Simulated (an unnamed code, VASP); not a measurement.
# PtC: VASP beside the unnamed code, part 2 of 2

Aim: how closely do two programs agree when they are given the same cell, functional and k mesh? The cell is generated by rule, not measured, and may not be a known phase. The cell is taken from a series of runs on this material, whose earlier steps may have relaxed, scaled, displaced or heated it; both programs get it as it stands.

VASP 6.6.1 and the unnamed code.

So far. Step 5 (unnamed code: single point, PBEsol, pair 2): The run ends at a pressure of 0.77 GPa, with forces up to 0.37 eV/Å. Step 6 (VASP: single point, PBEsol, pair 2): The run ends at a pressure of 0.81 GPa, with forces up to 0.36 eV/Å.

The structure was built from a prototype and need not be the compound's stable phase.

## 7. Comparison

What differs besides the data sets and the points named for the pairs above, as far as they apply: the data sets hold 44 valence electrons in the unnamed code (on its default PAW (the set named soft_2) files) and 28 in VASP. Total energies have different zeros and are not compared.

The two programs side by side:

| quantity | unnamed code | VASP | difference |
| --- | --- | --- | --- |
| pressure (GPa) | 0.77 | 0.81 | -0.03 |

Forces (eV/Å; atoms numbered as in POSCAR):

```
atom       unnamed x, y, z          VASP x, y, z
 Pt1   0.000, 0.000, 0.371   0.000, 0.000, 0.362
 Pt2   0.000, 0.000, 0.371   0.000, 0.000, 0.362
  C3  0.000, 0.000, -0.371  0.000, 0.000, -0.362
  C4  0.000, 0.000, -0.371  0.000, 0.000, -0.362
```

The forces differ by 5.0 meV/Å r.m.s., which is 2.4 % of the r.m.s. force of 0.209 eV/Å (both taken over all components).

## 8. VASP: single point, PBEsol, pair 3

A single point takes one fixed geometry, so differences don't come from the geometry; what else differs is listed under the comparison.

File INCAR:

```
SYSTEM = PtC
PREC = Accurate
ENCUT = 600
EDIFF = 1E-06
NELM = 120
ISMEAR = 1
SIGMA = 0.15
LREAL = .FALSE.
ALGO = Normal
GGA = PS
NBANDS = 20
LASPH = .TRUE.
LORBIT = 11
LWAVE = .FALSE.
LCHARG = .FALSE.
ISIF = 2
GGA_COMPAT = .FALSE.
KPAR = 2
```

File POSCAR:

```
PtC
1.0
    3.1153338582     -0.0000030850      0.0000000000
   -1.5576642574      2.6979598050      0.0000000000
    0.0000000000      0.0000000000      5.1866556580
Pt C
2 2
Direct
    0.0000000000      0.0000000000      0.0026115165
    0.0000000000      0.0000000000      0.5026115165
    0.3333333333      0.6666666667      0.2075834575
    0.6666666667      0.3333333333      0.7075834575
```

File KPOINTS:

```
Automatic mesh
0
Gamma
15 15 8
0 0 0
```

The projector-augmented-wave data sets are Pt and C (PBE family, release 64).

Run with:

```console
> mpirun -np 2 vasp_std
```

Numbers of over 12 decimals in the logs are rounded to 6 here.

What it wrote:

```text
[... set-up lines as in an earlier step ...]
 entering main loop
       N       E                     dE             d eps       ncg     rms          rms(c)
DAV:   1     0.160731910628E+03    0.16073E+03   -0.15848E+04  5408   0.151E+03
DAV:   2    -0.242272777230E+02   -0.18496E+03   -0.17665E+03  6044   0.304E+02
DAV:   3    -0.323262979951E+02   -0.80990E+01   -0.79191E+01  6324   0.606E+01
DAV:   4    -0.324311000842E+02   -0.10480E+00   -0.10464E+00  6116   0.755E+00
[...]
DAV:  11    -0.284950559905E+02    0.54268E-04   -0.15663E-04  5976   0.939E-02    0.264E-02
DAV:  12    -0.284950506582E+02    0.53323E-05   -0.29167E-05  6144   0.320E-02    0.163E-02
DAV:  13    -0.284950500833E+02    0.57490E-06   -0.12385E-06  3488   0.900E-03
   1 F= -.28495050E+02 E0= -.28494708E+02  d E =-.102637E-02
```

Parts of OUTCAR (step 8):

```text
  Total        0.4581469      0.4581469      3.8142960      0.0000000     -0.0000000      0.0000000
  in kB       16.8379070     16.8379070    140.1837705      0.0000000     -0.0000000      0.0000000
  external PRESSURE =      57.9531949 kB  Pullay stress =       0.0000000 kB

 POSITION                                       TOTAL-FORCE (eV/Angst)
 -----------------------------------------------------------------------------------
      0.00000      0.00000      0.01355         0.000000     -0.000000      0.144756
      0.00000      0.00000      2.60687        -0.000000      0.000000      0.144756
      0.00000      1.79864      1.07666         0.000000     -0.000000     -0.144756
      1.55767      0.89932      3.66999        -0.000000      0.000000     -0.144756
 -----------------------------------------------------------------------------------
    total drift:                               -0.000000     -0.000000     -0.000483

  FREE ENERGIE OF THE ION-ELECTRON SYSTEM (eV)
  ---------------------------------------------------
  free  energy   TOTEN  =       -28.4950500833 eV

  energy  without entropy=      -28.4940237113  energy(sigma->0) =      -28.49470796

[... 2 parts as in an earlier step ...]

[... 1 further part left out ...]
[key lines of the parts left out:]
E-fermi :  10.9549
```

The run ends at a pressure of 5.80 GPa, with forces up to 0.14 eV/Å.

## 9. The unnamed code: single point, PBEsol, pair 3

The same cell, functional, mesh and smearing now go to the unnamed code, which takes its cutoff from its data sets.

The cell is taken from a series of runs on this material, whose earlier steps may have relaxed, scaled, displaced or heated it; both programs get it as it stands.

File input.yaml:

```yaml
crystal:
  lattice:
    - [3.1153338582, -3.085e-06, 0.0]
    - [-1.5576642574, 2.697959805, 0.0]
    - [0.0, 0.0, 5.186655658]
  atoms:
    - { symbol: Pt, position: [0.0, 0.0, 0.0026115165] }
    - { symbol: Pt, position: [0.0, 0.0, 0.5026115165] }
    - { symbol: C, position: [0.3333333333, 0.6666666667, 0.2075834575] }
    - { symbol: C, position: [0.6666666667, 0.3333333333, 0.7075834575] }
kpoints:
  mp_grid: { grid: [15, 15, 8] }
hamiltonian:
  xc: pbesol
scf:
  occupations: { method: methfessel_paxton, width: 0.15 }
output:
  forces: true
  stress: true
  eigenvalues: true
```

Run with:

```console
> dft run input.yaml --threads 4 --pin off --max-ram 7168MiB --backend cpu --events-out ev --progress --plain --runs-dir out
```

What it wrote:

```text
[...]
Crystal: 4 atoms, lattice volume = 43.594 Å³
Basis set: ecut = 420 eV, 869 PW (Γ), exchange–correlation on 48×48×72 points (8 copies of the dense FFT grid, shifted against one another)
Bands: 27, of which v1, the nominal top of the filled ones, is band 22 counted from 1 (21 counted from 0)
Symmetry: 12 space group operations
[...]
k-points: 135 of 1800 (time reversal used)
[...]
k-point 0: bands = [... 18 lower, 17.7937, 17.7937, 20.2286, 20.6137, 20.6137, 21.2991, 25.3603, 25.3603, ... 1 higher]
  k-point 1: bands = [... 18 lower, 17.6052, 17.6052, 20.0081, 20.8904, 20.8904, 20.9080, 25.2049, 25.2049, ... 1 higher]
  k-point 2: bands = [... 18 lower, 17.1798, 17.1798, 19.4949, 20.0549, 21.5598, 21.5598, 24.7628, 24.7628, ... 1 higher]
  k-point 134: bands = [... 18 lower, 17.2172, 17.2172, 19.2920, 19.2920, 20.3321, 20.3321, 24.4602, 24.4602, ... 1 higher]
[key lines of the parts left out:]
SCF converged after 6 iterations
Free energy (F): -25256.288157 eV
Fermi energy:    20.257276 eV
P = ⅓ Tr σ = 5.6423 GPa (56.423 kbar)
```

Run time: 2.5 s. Hardware: 4 threads of Intel Xeon 6975P-C (Granite Rapids), shared host.

The run ends at a pressure of 5.64 GPa, with forces up to 0.17 eV/Å.

## 10. Differences

What differs besides the data sets and the points named for the pairs above, as far as they apply: the data sets hold 44 valence electrons in the unnamed code (on its default PAW (the set named soft_2) files) and 28 in VASP. Total energies have different zeros and are not compared.

Compared:

| quantity | unnamed code | VASP | difference |
| --- | --- | --- | --- |
| pressure (GPa) | 5.64 | 5.80 | -0.15 |

Forces (eV/Å; atoms numbered as in POSCAR):

| atom | unnamed code x, y, z | VASP x, y, z |
| --- | --- | --- |
| Pt1 | 0.000, 0.000, 0.173 | 0.000, 0.000, 0.145 |
| Pt2 | 0.000, 0.000, 0.173 | 0.000, 0.000, 0.145 |
| C3 | 0.000, 0.000, -0.173 | 0.000, 0.000, -0.145 |
| C4 | 0.000, 0.000, -0.173 | 0.000, 0.000, -0.145 |

The forces differ by 16 meV/Å r.m.s., which is 19.3 % of the r.m.s. force of 0.084 eV/Å (both taken over all components).

## 11. What the set-up changes

Further runs change the set-up of one program: the unnamed code's method, potentials or start, or VASP's data sets, cutoff or form of LDA. The table gives the unnamed code less VASP for each quantity, since a change that brings one quantity closer may part another.

```
                                   run  r.m.s. force difference (meV/Å)  pressure (GPa)
                              as above                               16           -0.15
VASP with the data sets Pt_sv_GW and C                              1.4            0.63
```

## 12. What came out

```yaml
r_m_s_force_difference_single_point_pbesol_pair_1: 2.3 meV/Å
r_m_s_force_difference_single_point_pbesol_pair_2: 2.4 % of the r.m.s. force
r_m_s_force_difference_single_point_pbesol_pair_3: 16 meV/Å
```

What this shows: The r.m.s. force difference is 16 meV/Å (single point, PBEsol, pair 3), beyond the 12 meV/Å picked in this series as the mark of a large difference. The data sets hold unlike numbers of valence electrons (44 in the unnamed code and 28 in VASP), so part of the differences may come from the potentials. Single point, PBEsol, pair 3, VASP with the data sets Pt_sv_GW and C: r.m.s. force difference goes from 16 to 1.4 meV/Å; the difference in pressure goes from -0.15 to 0.63 GPa. 5 further pairs of this series are not shown here. Such differences can come from data sets, numerical settings and the points named under the comparisons, not from the functional's error against experiment.

[Lines on the potential files, build, host, timing and source positions are cut from VASP's logs without a mark.]

[Logs are printed without paths, hosts, clocks, repeated set-up lines and the standing remarks that a program may print on its own settings, such as how far it seeks lower states.]

[Hosts, paths, dates, database ids (printed as entryN), source tags and the programs' standing remarks are cut or masked in the printed files.]

[VASP runs that did not converge can be left out without a line of their own.]
